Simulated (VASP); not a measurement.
# V on the Fe site in Fe, part 2 of 4

Aim: the formation energy and local structure of V on the Fe site in Fe.

VASP 6.6.1, plane waves and PAW; the level of theory is named at each step.

So far. Step 2 (The host at zero pressure): The run ended after 4 ionic steps, 0.055 eV below its first step, once forces and stress met EDIFFG = -0.02. The relaxed cell has a = 2.782 Å (conventional setting).

## Step 3: Relax the host again, on a new basis

Level of this step: PBEsol, spin-polarised from a ferromagnetic start (one magnetic atom a cell); plane waves and PAW (Fe) (VASP).

The volume changed by more than 5 %, so the plane waves of the start no longer fit; a second relaxation removes that error.

Input file INCAR:

```
SYSTEM = Fe
PREC = Accurate
ENCUT = 350
EDIFF = 1E-06
NELM = 120
ISMEAR = 1
SIGMA = 0.15
LREAL = .FALSE.
ALGO = Normal
GGA = PS
NBANDS = 12
ISPIN = 2
MAGMOM = 3
LASPH = .TRUE.
LMAXMIX = 4
LORBIT = 11
LWAVE = .FALSE.
LCHARG = .FALSE.
KPAR = 8
IBRION = 2
NSW = 30
ISIF = 3
EDIFFG = -0.02
POTIM = 0.4
```

Input file POSCAR:

```
Fe
1.0
   -1.3911892648      1.3911892648      1.3911892648
    1.3911892648     -1.3911892648      1.3911892648
    1.3911892648      1.3911892648     -1.3911892648
Fe
1
Direct
    0.0000000000      0.0000000000      0.0000000000
```

Input file KPOINTS:

```
Automatic mesh
0
Gamma
16 16 16
0 0 0
```

Potentials, in the order of the species: Fe (PBE family, release 64).

Run with:

```console
> mpirun -np 8 vasp_std
```

What it wrote:

```text
[banner, memory and clock lines left out]
running    8 mpi-ranks, on    1 nodes
 distrk:  each k-point on    1 cores,    8 groups
 distr:  one band on    1 cores,    1 groups

 POSCAR found type information on POSCAR Fe
 POSCAR found :  1 types and       1 ions
 [... a notice as in an earlier step ...]

 [... a notice as in an earlier step ...]

 LDA part: xc-table for (Slater+PW92), standard interpolation
 POSCAR, INCAR and KPOINTS ok, starting setup
 FFT: planning ... GRIDC
 FFT: planning ... GRID_SOFT
 FFT: planning ... GRID
 WAVECAR not read
 entering main loop
       N       E                     dE             d eps       ncg     rms          rms(c)
DAV:   1     0.139087567199E+02    0.13909E+02   -0.30877E+03  7688   0.607E+02
DAV:   2    -0.946578118667E+01   -0.23375E+02   -0.21548E+02  7304   0.112E+02
DAV:   3    -0.994671833528E+01   -0.48094E+00   -0.47871E+00  8060   0.183E+01
DAV:   4    -0.994831850740E+01   -0.16002E-02   -0.16000E-02  7736   0.946E-01
DAV:   5    -0.994832786362E+01   -0.93562E-05   -0.93556E-05  8020   0.748E-02    0.129E+01
DAV:   6    -0.898753909751E+01    0.96079E+00   -0.10258E+01  7840   0.424E+01    0.483E+00
DAV:   7    -0.894074010316E+01    0.46799E-01   -0.45177E-01  8100   0.878E+00    0.308E+00
DAV:   8    -0.893073192928E+01    0.10008E-01   -0.53289E-03  8332   0.463E-01    0.134E+00
DAV:   9    -0.892245364771E+01    0.82783E-02   -0.55995E-03  9236   0.399E-01    0.249E-01
DAV:  10    -0.892236929502E+01    0.84353E-04   -0.44785E-04  7920   0.266E-01    0.722E-02
DAV:  11    -0.892237694312E+01   -0.76481E-05   -0.74090E-05  7880   0.877E-02    0.291E-02
DAV:  12    -0.892237672988E+01    0.21325E-06   -0.22691E-06  7480   0.181E-02
   1 F= -.89223767E+01 E0= -.89222083E+01  d E =-.892238E+01  mag=     2.0850
 curvature:   0.00 expect dE= 0.000E+00 dE for cont linesearch  0.000E+00
 trial: gam= 0.00000 g(F)=  0.997E-64 g(S)=  0.617E-05 ort = 0.000E+00 (trialstep = 0.100E+01)
 search vector abs. value=  0.617E-05
 reached required accuracy - stopping structural energy minimisation
```

It took 6 s on 8 MPI ranks of AMD EPYC 7R43, shared host; peak memory 0.79 GiB.

OUTCAR, selected parts (step 3):

```text
  LATTYP: Found a body centered cubic cell.
 ALAT       =     2.7823785296

The static configuration has the point symmetry O_h .

 Found    145 irreducible k-points:

   ENCUT  =  350.0 eV  25.72 Ry    5.07 a.u.   3.68  3.68  3.68*2*pi/ulx,y,z

   NELECT =       8.0000    total number of electrons

 E-fermi :   6.2731

 spin component 1
 k-point     1 :       0.0000    0.0000    0.0000
  band No.  band energies     occupation
    ...
      2       3.8363      1.00000
      3       3.8363      1.00000
      4       3.8363      1.00000
      5       5.2013      1.00000
      6       5.2013      1.00000
      7      31.6781      0.00000
      8      31.6781      0.00000
      9      31.6781      0.00000
     10      37.1402      0.00000
     11      37.1402      0.00000
    ...

 k-point     2 :       0.0625    0.0000    0.0000
  band No.  band energies     occupation
    ...
      2       3.7877      1.00000
      3       3.8323      1.00000
      4       3.9314      1.00000
      5       5.1524      1.00000
      6       5.2057      1.00000
      7      30.6529      0.00000
      8      31.4532      0.00000
      9      31.5890      0.00000
     10      36.5549      0.00000
     11      37.5781      0.00000
    ...

 k-point     3 :       0.1250    0.0000    0.0000
  band No.  band energies     occupation
    ...
      2       3.6505      1.00000
      3       3.8017      1.00000
      4       4.2071      1.00000
      5       5.0474      1.00000
      6       5.2187      1.00000
      7      28.3497      0.00000
      8      30.6404      0.00000
      9      31.3708      0.00000
     10      35.4452      0.00000
     11      36.2195      0.00000
    ...

 k-point     4 :       0.1875    0.0000    0.0000
  band No.  band energies     occupation
    ...
      2       3.4495      1.00000
      3       3.7207      1.00000
      4       4.6365      1.00000
      5       4.9831      1.00000
      6       5.2430      1.00000
      7      25.5396      0.00000
      8      29.3421      0.00000
      9      31.1136      0.00000
     10      33.3115      0.00000
     11      35.2983      0.00000
    ...

  Total        0.0073018      0.0073018      0.0073018     -0.0000000     -0.0000000      0.0000000
  in kB        1.0862276      1.0862276      1.0862276     -0.0000000     -0.0000000      0.0000000
  external PRESSURE =       1.0862276 kB  Pullay stress =       0.0000000 kB

  energy-cutoff  :      350.00
  volume of cell :       10.77
      direct lattice vectors                 reciprocal lattice vectors
    -1.391189265  1.391189265  1.391189265     0.000000000  0.359404728  0.359404728
     1.391189265 -1.391189265  1.391189265     0.359404728  0.000000000  0.359404728
     1.391189265  1.391189265 -1.391189265     0.359404728  0.359404728  0.000000000

 POSITION                                       TOTAL-FORCE (eV/Angst)
 -----------------------------------------------------------------------------------
      0.00000      0.00000      0.00000         0.000000      0.000000     -0.000000
 -----------------------------------------------------------------------------------
    total drift:                                0.000000      0.000000      0.000000

  FREE ENERGIE OF THE ION-ELECTRON SYSTEM (eV)
  ---------------------------------------------------
  free  energy   TOTEN  =        -8.9223767299 eV

  energy  without entropy=       -8.9218714450  energy(sigma->0) =       -8.92220830

 total charge
# of ion       s       p       d       tot
------------------------------------------
    1        0.514   0.595   6.276   7.385

 magnetization (x)
# of ion       s       p       d       tot
------------------------------------------
    1       -0.012  -0.047   2.122   2.063

[... 5 parts as in an earlier step ...]

[... 10 further parts left out ...]
```

Little changed from the start: no atom moved by 0.005 Å and no cell edge by 0.1 %.

This step gave:

| Item | Value |
| --- | --- |
| electronic cycles | 12 |
| free energy (TOTEN) | -8.922 eV |
| energy at zero smearing | -8.922 eV |
| Fermi energy | 6.273 eV |
| moment of the cell, from the last line of the log | 2.085 μB |

The start already met the threshold, so nothing moved.

## Step 4: The perfect supercell

This step: PBEsol, spin-polarised from a ferromagnetic start; plane waves and PAW (Fe) (VASP 6.6.1).

System of this step: Fe. The cell holds 54 atoms: 54 Fe. Its edges and angles: a = 8.347 Å, b = 8.347 Å, c = 8.347 Å, α = 90.0°, β = 90.0°, γ = 90.0°. It derives from Fe.

The same cell, mesh and cutoff without the defect give the energy to subtract and, in a gapped host, the band edges to count from, so that most errors cancel.

Input file INCAR:

```
SYSTEM = Fe
PREC = Normal
ENCUT = 300
EDIFF = 1E-05
NELM = 120
ISMEAR = 1
SIGMA = 0.2
LREAL = Auto
ALGO = Fast
GGA = PS
ISPIN = 2
MAGMOM = 3 3 3 3 3 3 3 3 3 3 3 3 3 3 3 3 3 3 3 3 3 3 3 3 3 3 3 3 3 3 3 3 3 3 3 3 3 3 3 3 3 3 3 3 3 3 3 3 3 3 3 3 3 3
NBANDS = 358
LASPH = .TRUE.
LMAXMIX = 4
LORBIT = 11
LWAVE = .FALSE.
LCHARG = .FALSE.
KPAR = 4
NCORE = 2
```

Input file POSCAR:

```
Fe
1.0
    8.3471355888      0.0000000000      0.0000000000
    0.0000000000      8.3471355888      0.0000000000
    0.0000000000      0.0000000000      8.3471355888
Fe
54
Direct
    0.0000000000      0.0000000000      0.0000000000
    0.3333333333      0.0000000000      0.0000000000
    0.6666666667      0.0000000000      0.0000000000
    0.0000000000      0.3333333333      0.0000000000
    0.0000000000      0.0000000000      0.3333333333
    0.1666666667      0.1666666667      0.1666666667
    0.3333333333      0.3333333333      0.0000000000
    0.3333333333      0.0000000000      0.3333333333
    0.5000000000      0.1666666667      0.1666666667
    0.6666666667      0.3333333333      0.0000000000
    0.6666666667      0.0000000000      0.3333333333
    0.8333333333      0.1666666667      0.1666666667
    0.0000000000      0.6666666667      0.0000000000
    0.0000000000      0.3333333333      0.3333333333
    0.1666666667      0.5000000000      0.1666666667
    0.3333333333      0.6666666667      0.0000000000
    0.0000000000      0.0000000000      0.6666666667
    0.1666666667      0.1666666667      0.5000000000
    0.3333333333      0.3333333333      0.3333333333
    0.5000000000      0.5000000000      0.1666666667
    0.6666666667      0.6666666667      0.0000000000
    0.3333333333      0.0000000000      0.6666666667
    0.5000000000      0.1666666667      0.5000000000
    0.6666666667      0.3333333333      0.3333333333
    0.8333333333      0.5000000000      0.1666666667
    0.6666666667      0.0000000000      0.6666666667
    0.8333333333      0.1666666667      0.5000000000
    0.0000000000      0.6666666667      0.3333333333
    0.1666666667      0.8333333333      0.1666666667
    0.0000000000      0.3333333333      0.6666666667
    0.1666666667      0.5000000000      0.5000000000
    0.3333333333      0.6666666667      0.3333333333
    0.5000000000      0.8333333333      0.1666666667
    0.1666666667      0.1666666667      0.8333333333
    0.3333333333      0.3333333333      0.6666666667
    0.5000000000      0.5000000000      0.5000000000
    0.6666666667      0.6666666667      0.3333333333
    0.8333333333      0.8333333333      0.1666666667
    0.5000000000      0.1666666667      0.8333333333
    0.6666666667      0.3333333333      0.6666666667
    0.8333333333      0.5000000000      0.5000000000
    0.8333333333      0.1666666667      0.8333333333
    0.0000000000      0.6666666667      0.6666666667
    0.1666666667      0.8333333333      0.5000000000
    0.1666666667      0.5000000000      0.8333333333
    0.3333333333      0.6666666667      0.6666666667
    0.5000000000      0.8333333333      0.5000000000
    0.5000000000      0.5000000000      0.8333333333
    0.6666666667      0.6666666667      0.6666666667
    0.8333333333      0.8333333333      0.5000000000
    0.8333333333      0.5000000000      0.8333333333
    0.1666666667      0.8333333333      0.8333333333
    0.5000000000      0.8333333333      0.8333333333
    0.8333333333      0.8333333333      0.8333333333
```

Input file KPOINTS:

```
Automatic mesh
0
Monkhorst-Pack
4 4 4
0 0 0
```

Run with:

```console
> mpirun -np 8 vasp_std
```

What it wrote:

```text
[banner, memory and clock lines left out]
running    8 mpi-ranks, on    1 nodes
 distrk:  each k-point on    2 cores,    4 groups
 distr:  one band on    2 cores,    1 groups

 POSCAR found type information on POSCAR Fe
 POSCAR found :  1 types and      54 ions
 [... a notice as in an earlier step ...]

 LDA part: xc-table for (Slater+PW92), standard interpolation
 POSCAR, INCAR and KPOINTS ok, starting setup
 FFT: planning ... GRIDC
 FFT: planning ... GRID_SOFT
 FFT: planning ... GRID
 WAVECAR not read
 entering main loop
       N       E                     dE             d eps       ncg     rms          rms(c)
DAV:   1     0.309227990310E+04    0.30923E+04   -0.11549E+05  5744   0.106E+03
DAV:   2    -0.169972020578E+03   -0.32623E+04   -0.29767E+04  5728   0.292E+02
DAV:   3    -0.522621207690E+03   -0.35265E+03   -0.27743E+03  5728   0.124E+02
DAV:   4    -0.537256625259E+03   -0.14635E+02   -0.14351E+02  6240   0.321E+01
DAV:   5    -0.537383501416E+03   -0.12688E+00   -0.12674E+00  6184   0.298E+00    0.934E+01
RMM:   6    -0.477543653245E+03    0.59840E+02   -0.36751E+02  5895   0.568E+01    0.394E+01
RMM:   7    -0.481936126861E+03   -0.43925E+01   -0.34449E+01  5965   0.179E+01    0.291E+01
RMM:   8    -0.482264989295E+03   -0.32886E+00   -0.47622E+00  6039   0.286E+00    0.105E+01
RMM:   9    -0.482087160250E+03    0.17783E+00   -0.11798E+00  6089   0.247E+00    0.275E+00
RMM:  10    -0.482111880449E+03   -0.24720E-01   -0.17646E-01  6136   0.100E+00    0.874E-01
RMM:  11    -0.482117569816E+03   -0.56894E-02   -0.24557E-02  6215   0.337E-01    0.290E-01
RMM:  12    -0.482117984898E+03   -0.41508E-03   -0.36236E-03  6237   0.120E-01    0.151E-01
RMM:  13    -0.482118230897E+03   -0.24600E-03   -0.70679E-04  6240   0.665E-02    0.736E-02
RMM:  14    -0.482118216789E+03    0.14108E-04   -0.23938E-04  6254   0.437E-02    0.163E-02
RMM:  15    -0.482118222591E+03   -0.58015E-05   -0.41777E-05  4796   0.107E-02
   1 F= -.48211822E+03 E0= -.48213263E+03  d E =0.432179E-01  mag=   114.1561
```

Wall time 1.9 min (8 MPI ranks); peak memory 3.1 GiB.

(Continued in part 3 of 4.)

[Lines on the potential files, build, host, timing and source positions are cut from VASP's logs without a mark.]

[Logs are printed without paths, hosts, clocks, repeated set-up lines and the standing remarks that a program may print on its own settings, such as how far it seeks lower states.]

[Hosts, paths, dates, database ids (printed as entryN), source tags and the programs' standing remarks are cut or masked in the printed files.]

[In band tables of VASP the shares of atoms and orbitals are scaled to a sum of 1 inside the atoms' spheres.]

[Runs that stopped without an error message from VASP are left out.]
